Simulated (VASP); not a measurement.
# TlGaSe2 (P4/mmm) in VASP: single point with r2SCAN

Aim: the single point of TlGaSe2 with r2SCAN.

All numbers are computed with VASP 6.6.1; they aren't measurements. Logs are shortened: lines on timing, memory, paths and dates and some standing lists are left out, and cuts for length are marked.

## Step 1: The cell of the first run

Symmetry: P4/mmm, No. 123, tetragonal system. The conventional cell has a = 4.167 Å, b = 4.167 Å, c = 5.592 Å, α = 90.00°, β = 90.00°, γ = 90.00°. Tl (site symmetry 4/mmm) has 6 Se at 2.80 to 2.95 Å within 3.7 Å. Se (site symmetry 4/mmm) has 2 Tl at 2.80 Å and 4 Ga at 2.95 Å within 3.7 Å. Se (site symmetry 4/mmm) has 2 Ga at 2.80 Å and 4 Tl at 2.95 Å within 3.7 Å. Within 3.7 Å of Ga (site symmetry 4/mmm) lie 6 Se at 2.80 to 2.95 Å.

## Step 2: Single point, r2SCAN

The input, POSCAR:

```
TlGaSe2
1.0
    4.1665597905      0.0000000000      0.0000000000
    0.0000000000      4.1665597905      0.0000000000
    0.0000000000      0.0000000000      5.5918656613
Tl Se Ga
1 2 1
Direct
    0.0000000000      0.0000000000      0.0000000000
    0.0000000000      0.0000000000      0.5000000000
    0.5000000000      0.5000000000      0.0000000000
    0.5000000000      0.5000000000      0.5000000000
```

The input, INCAR.step1:

```
PREC = Accurate ; ENCUT = 520
ISMEAR = -1 ; SIGMA = 0.02
LREAL = False ; LASPH = True
NELM = 100 ; NBANDS = 27
GGA = PE ; ALGO = Normal
EDIFF = 1E-4 ; LWAVE = True
LCHARG = False
```

The input, INCAR.step2:

```
PREC = Accurate ; ENCUT = 520
EDIFF = 1E-6 ; ISMEAR = -1
SIGMA = 0.02 ; LREAL = False
LASPH = True ; NELM = 100
ALGO = Normal ; ISIF = 2
LWAVE = False ; LCHARG = False
METAGGA = R2SCAN ; LMIXTAU = True
NBANDS = 27 ; ISTART = 1
```

The input, KPOINTS:

```
regular mesh
0
Gamma
  4 4 4
```

Potentials or basis: VASP PAW PBE potentials, release 64 (Tl_d, Se, Ga_d).

The run is started by

```
$ cat potpaw_PBE.64/Tl_d/POTCAR potpaw_PBE.64/Se/POTCAR potpaw_PBE.64/Ga_d/POTCAR > POTCAR
$ cp INCAR.step1 INCAR
$ mpirun -np 1 vasp_std > vasp.out
$ cp INCAR.step2 INCAR
$ mpirun -np 1 vasp_std > vasp.out
```

OUTCAR:

```text
PREC = Accurate
   ENCUT = 520
   EDIFF = 1E-6
   ISMEAR = -1
   LREAL = False
   LASPH = True
   NELM = 100
   ISIF = 2
   METAGGA = R2SCAN
   ISTART = 1

 ion  position               nearest neighbor table
   1  0.000  0.000  0.000-   2 2.80   2 2.80   3 2.95   3 2.95   3 2.95   3 2.95
   2  0.000  0.000  0.500-   1 2.80   1 2.80
   3  0.500  0.500  0.000-   4 2.80   4 2.80   1 2.95   1 2.95   1 2.95   1 2.95
   4  0.500  0.500  0.500-   3 2.80   3 2.80

  LATTYP: Found a simple tetragonal cell.
 ALAT       =     4.1665597905
 C/A-ratio  =     1.3420821835

  Lattice vectors:

 A1 = (   4.1665597905,   0.0000000000,   0.0000000000)
 A2 = (   0.0000000000,   4.1665597905,   0.0000000000)
 A3 = (   0.0000000000,   0.0000000000,   5.5918656613)

Analysis of symmetry for initial positions (statically):
=====================================================================
 Subroutine PRICEL returns:
 Original cell was already a primitive cell.

 Routine SETGRP: Setting up the symmetry group for a
 simple tetragonal supercell.

 Subroutine GETGRP returns: Found 16 space group operations
 (whereof 16 operations were pure point group operations)
 out of a pool of 16 trial point group operations.

The static configuration has the point symmetry D_4h.

Analysis of symmetry for dynamics (positions and initial velocities):
=====================================================================
 Subroutine PRICEL returns:
 Original cell was already a primitive cell.

 Routine SETGRP: Setting up the symmetry group for a
 simple tetragonal supercell.

 Subroutine GETGRP returns: Found 16 space group operations
 (whereof 16 operations were pure point group operations)
 out of a pool of 16 trial point group operations.

The dynamic configuration has the point symmetry D_4h.

 Subroutine INISYM returns: Found 16 space group operations
 (whereof 16 operations are pure point group operations),
 and found     1 'primitive' translations

----------------------------------------------------------------------------------------

                                     Primitive cell

  volume of cell :      97.0760

  direct lattice vectors                    reciprocal lattice vectors
     4.166559791  0.000000000  0.000000000     0.240006156  0.000000000  0.000000000
     0.000000000  4.166559791  0.000000000     0.000000000  0.240006156  0.000000000
     0.000000000  0.000000000  5.591865661     0.000000000  0.000000000  0.178831192

  length of vectors
     4.166559791  4.166559791  5.591865661     0.240006156  0.240006156  0.178831192

  position of ions in fractional coordinates (direct lattice)
     0.000000000  0.000000000  0.000000000
     0.000000000  0.000000000  0.500000000
     0.500000000  0.500000000  0.000000000
     0.500000000  0.500000000  0.500000000

  ion indices of the primitive-cell ions
   primitive index   ion index
                 1           1
                 2           2
                 3           3
                 4           4

----------------------------------------------------------------------------------------

 KPOINTS: regular mesh

Automatic generation of k-mesh.
 Grid dimensions read from file:
 generate k-points for:    4    4    4

 Generating k-lattice:

  Cartesian coordinates                     Fractional coordinates (reciprocal lattice)
     0.060001539  0.000000000  0.000000000     0.250000000  0.000000000  0.000000000
     0.000000000  0.060001539  0.000000000     0.000000000  0.250000000  0.000000000
     0.000000000  0.000000000  0.044707798     0.000000000  0.000000000  0.250000000

  Length of vectors
     0.060001539  0.060001539  0.044707798

  Shift w.r.t. Gamma in fractional coordinates (k-lattice)
     0.000000000  0.000000000  0.000000000

 Subroutine IBZKPT returns following result:
 ===========================================

 Found     18 irreducible k-points:

 Following reciprocal coordinates:
            Coordinates               Weight
  0.000000  0.000000  0.000000      1.000000
  0.250000  0.000000  0.000000      4.000000
  0.500000  0.000000  0.000000      2.000000
  0.250000  0.250000  0.000000      4.000000
  0.500000  0.250000  0.000000      4.000000
  0.500000  0.500000  0.000000      1.000000
[... 10 lines left out ...]
  0.500000  0.250000  0.500000      4.000000
  0.500000  0.500000  0.500000      1.000000
   k-points           NKPTS =     18   k-points in BZ     NKDIM =     18   number of bands    NBANDS=     27
   number of dos      NEDOS =    301   number of ions     NIONS =      4
   total plane-waves  NPLWV =  43008
   dimension x,y,z NGX =    32 NGY =   32 NGZ =   42
   dimension x,y,z NGXF=    64 NGYF=   64 NGZF=   84
   ions per type =               1   2   1
   NGX,Y,Z   is equivalent  to a cutoff of  12.77, 12.77, 12.49 a.u.
   NGXF,Y,Z  is equivalent  to a cutoff of  25.54, 25.54, 24.97 a.u.
 SYSTEM =  unknown system
   PREC   = accura    normal or accurate (medium, high low for compatibility)
   ISTART =      1    job   : 0-new  1-cont  2-samecut
   ICHARG =      0    charge: 1-file 2-atom 10-const
   ISPIN  =      1    spin polarized calculation?
   LNONCOLLINEAR =      F non collinear calculations
   LSORBIT =      F    spin-orbit coupling
   LASPH  =      T    aspherical Exc in radial PAW
   ENCUT  =  520.0 eV  38.22 Ry    6.18 a.u.   7.75  7.75 10.40*2*pi/ulx,y,z
   NELM   =    100;   NELMIN=  2; NELMDL=  0     # of ELM steps
   EDIFF  = 0.1E-05   stopping-criterion for ELM
   LREAL  =      F    real-space projection
   EDIFFG = 0.1E-04   stopping-criterion for IOM
   NSW    =      0    number of steps for IOM
   IBRION =     -1    ionic relax: 0-MD 1-quasi-New 2-CG
   NFREE  =      0    steps in history (QN), initial steepest desc. (CG)
   ISIF   =      2    stress and relaxation
   ISYM   =      2    0-nonsym 1-usesym 2-fastsym
   POTIM  = 0.5000    time-step for ionic-motion
   TEBEG  =    0.0;   TEEND  =   0.0 temperature during run
   PSTRESS=    0.0 pullay stress
   NELECT =      38.0000    total number of electrons
   NUPDOWN=      -1.0000    fix difference up-down
   EMIN   =  10.00;   EMAX   =-10.00  energy-range for DOS
   EFERMI =   0.00;   METHOD = LEGACY
   ISMEAR =    -1;   SIGMA  =   0.02  broadening in eV -4-tet -1-fermi 0-gaus
   EFERMI_NEDOS =   21; number of points for ismear=-14 and -15
   IALGO  =     38    algorithm
   IMIX   =      4    mixing-type and parameters
     AMIX     =   0.40;   BMIX     =  1.00
     AMIX_MAG =   1.60;   BMIX_MAG =  1.00
  volume/ion in A,a.u.               =      24.27       163.78
  Fermi-wavevector in a.u.,A,eV,Ry     =   1.197564  2.263068 19.512923  1.434159
  Thomas-Fermi vector in A             =   2.333476
   LORBIT       =      0    0 simple, 1 ext, 2 COOP (PROOUT), +10 PAW based schemes
   METAGGA = R2SCAN    functional components
   LHFCALC =     F    Hartree Fock is set to
   AEXX    =    0.0000 exact exchange contribution
   IVDW    =     0    specifies the selected vdW correction
   LEPSILON=     F    determine dielectric tensor
   LRPA    =     F    only Hartree local field effects (RPA)
 non-spin polarized calculation
  energy-cutoff  :      520.00
  volume of cell :       97.08
 maximum number of plane-waves:      2636
 NGX is ok and might be reduce to    32
   NGX = 15   NGY = 15   NGZ = 21

 number of electron      37.9999994 magnetization

 Free energy of the ion-electron system (eV)
  ---------------------------------------------------
  ext. energy  EPLUGINS =         0.00000000
  ---------------------------------------------------
  free energy    TOTEN  =       -94.43367831 eV

  energy without entropy =      -94.43127710  energy(sigma->0) =      -94.43247771

 E-fermi :   4.6711     XC(G=0): -10.5131

 val. band max:        4.6322351872   @ k =   0.2500   0.2500   0.2500
 cond. band min:       4.7581968807   @ k =   0.2500   0.0000   0.0000
 fundamental gap:      0.1259616935
 Fermi energy:         4.6710584258

 k-point     1 :       0.0000    0.0000    0.0000
  band No.  band energies     occupation
      1     -10.8264      2.00000
      2     -10.7181      2.00000
      3     -10.7152      2.00000
      4     -10.6917      2.00000
      5     -10.6917      2.00000
      6      -9.9533      2.00000
[... 19 lines left out ...]
     26      12.3653      0.00000
     27      12.6088      0.00000

 k-point     2 :       0.2500    0.0000    0.0000
  band No.  band energies     occupation
      1     -10.8079      2.00000
      2     -10.7247      2.00000
      3     -10.7105      2.00000
      4     -10.6943      2.00000
      5     -10.6913      2.00000
      6      -9.6680      2.00000
[... 19 lines left out ...]
     26      11.9705      0.00000
     27      12.3387      0.00000

 k-point     3 :       0.5000    0.0000    0.0000
  band No.  band energies     occupation
      1     -10.7905      2.00000
      2     -10.7312      2.00000
      3     -10.7056      2.00000
      4     -10.6969      2.00000
      5     -10.6909      2.00000
      6      -9.2933      2.00000
[... 19 lines left out ...]
     26      11.1768      0.00000
     27      13.4767      0.00000

 k-point     4 :       0.2500    0.2500    0.0000
  band No.  band energies     occupation
      1     -10.8009      2.00000
      2     -10.7561      2.00000
      3     -10.7052      2.00000
      4     -10.6940      2.00000
      5     -10.6937      2.00000
      6      -9.4576      2.00000
[... 19 lines left out ...]
     26      11.3071      0.00000
     27      12.1175      0.00000

 k-point     5 :       0.5000    0.2500    0.0000
  band No.  band energies     occupation
      1     -10.7911      2.00000
      2     -10.7858      2.00000
      3     -10.7000      2.00000
      4     -10.6963      2.00000
      5     -10.6933      2.00000
      6      -9.1379      2.00000
[... 19 lines left out ...]
     26      11.6619      0.00000
     27      12.8272      0.00000

 k-point     6 :       0.5000    0.5000    0.0000
  band No.  band energies     occupation
      1     -10.8326      2.00000
      2     -10.7922      2.00000
      3     -10.6957      2.00000
      4     -10.6957      2.00000
      5     -10.6943      2.00000
      6      -9.2433      2.00000
[... 264 lines left out ...]
      1     -10.7318      2.00000
      2     -10.7314      2.00000
      3     -10.7038      2.00000
      4     -10.6989      2.00000
      5     -10.6920      2.00000
      6      -8.9178      2.00000
[... 19 lines left out ...]
     26       8.3974      0.00000
     27      14.9649      0.00000

 k-point    16 :       0.2500    0.2500    0.5000
  band No.  band energies     occupation
      1     -10.7585      2.00000
      2     -10.7301      2.00000
      3     -10.7052      2.00000
      4     -10.6955      2.00000
      5     -10.6945      2.00000
      6      -9.1908      2.00000
[... 19 lines left out ...]
     26      10.4570      0.00000
     27      13.6680      0.00000

 k-point    17 :       0.5000    0.2500    0.5000
  band No.  band energies     occupation
      1     -10.7776      2.00000
      2     -10.7272      2.00000
      3     -10.6996      2.00000
      4     -10.6977      2.00000
      5     -10.6943      2.00000
      6      -9.1365      2.00000
[... 19 lines left out ...]
     26      10.6867      0.00000
     27      14.2348      0.00000

 k-point    18 :       0.5000    0.5000    0.5000
  band No.  band energies     occupation
      1     -10.8188      2.00000
      2     -10.7236      2.00000
      3     -10.6966      2.00000
      4     -10.6966      2.00000
      5     -10.6943      2.00000
      6      -9.2965      2.00000
[... 19 lines left out ...]
     26      10.9639      0.00000
     27      14.4795      0.00000

------------------------ aborting loop because EDIFF is reached ----------------------------------------

  FORCE on cell =-STRESS in cart. coord.  units (eV):
  Direction    XX          YY          ZZ          XY          YZ          ZX
  --------------------------------------------------------------------------------------
  -------------------------------------------------------------------------------------
  Total       -0.2350401     -0.2350401      0.3484269      0.0000000      0.0000000      0.0000000
  in kB       -3.8791863     -3.8791863      5.7505616      0.0000000      0.0000000      0.0000000
  external PRESSURE =      -0.6692703 kB  Pullay stress =       0.0000000 kB

 VOLUME and BASIS-vectors are now :
 -----------------------------------------------------------------------------
  energy-cutoff  :      520.00
  volume of cell :       97.08
      direct lattice vectors                 reciprocal lattice vectors
     4.166559791  0.000000000  0.000000000     0.240006156  0.000000000  0.000000000
     0.000000000  4.166559791  0.000000000     0.000000000  0.240006156  0.000000000
     0.000000000  0.000000000  5.591865661     0.000000000  0.000000000  0.178831192

 POSITION                                       TOTAL-FORCE (eV/Angst)
 -----------------------------------------------------------------------------------
      0.00000      0.00000      0.00000         0.000000      0.000000      0.000000
      0.00000      0.00000      2.79593         0.000000      0.000000      0.000000
      2.08328      2.08328      0.00000         0.000000      0.000000      0.000000
      2.08328      2.08328      2.79593         0.000000      0.000000      0.000000
 -----------------------------------------------------------------------------------
    total drift:                                0.000000      0.000000     -0.000000

  FREE ENERGIE OF THE ION-ELECTRON SYSTEM (eV)
  ---------------------------------------------------
  free  energy   TOTEN  =       -94.4336783070 eV

  energy  without entropy=      -94.4312771041  energy(sigma->0) =      -94.43247771
```

Wall time 98 s (1 thread of Intel Xeon Platinum 8375C at 2.90GHz (Ice Lake), shared host); peak memory 0.23 GiB.

Results:

- Free energy: -94.4337 eV
- Pressure: -0.1 GPa
- Band gap on the k mesh: zero (bands 19 and 20 overlap by 4.62 eV)

Stress tensor (GPa, compression positive):
```
-0.39  0.00  0.00
 0.00 -0.39  0.00
 0.00  0.00  0.58
```

Caveat: the k points lie up to 0.38 Å⁻¹ apart, too coarse for converged energies and pressures of a metal; the PAW data sets were made with another functional, which shifts forces and pressure a little; spin-orbit coupling is left out, which moves the levels of the heavy elements.

The gap in the log of VASP goes by the Fermi energy; the results here count the filled bands.